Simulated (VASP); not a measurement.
A convergence study with VASP on ZnS (zinc blende): one setting is varied, all else stays as given below, so the limit is that of these other settings. The Γ modes are without LO–TO splitting, so the highest one is the transverse optical mode.

```xyz
2
Lattice="0.0000 2.7050 2.7050 2.7050 0.0000 2.7050 2.7050 2.7050 0.0000" Properties=species:S:1:pos:R:3 pbc="T T T"
Zn     0.0000     0.0000     0.0000
S      1.3525     1.3525     1.3525
```

Level of theory: LDA (Ceperley-Alder, Perdew-Zunger), VASP's LDA PAW potentials (set 64) (plane waves; VASP). The tightest run used: 600 eV cut-off, 7×7×7 Γ-centred mesh, Gaussian smearing of 0.010 eV, potentials Zn S.

```tsv
setting	mean ε∞	highest Γ mode (cm⁻¹)	plane waves
ENCUT = 200	6.35	266.2	262
ENCUT = 300	6.46	259.0	489
ENCUT = 400	6.46	260.6	726
```

Question: These are the cheaper rows. Estimate the results at ENCUT = 600, and how far the last row shown lies from them.

Answer: 
```
quantity               tightest run  last row shown is off by
---------------------  ------------  ------------------------
mean ε∞                        6.45           less than 0.01
highest Γ mode (cm⁻¹)         261.2                      -0.6
```

The compound is ZnS in the zinc blende structure. The cell was not relaxed at this level.
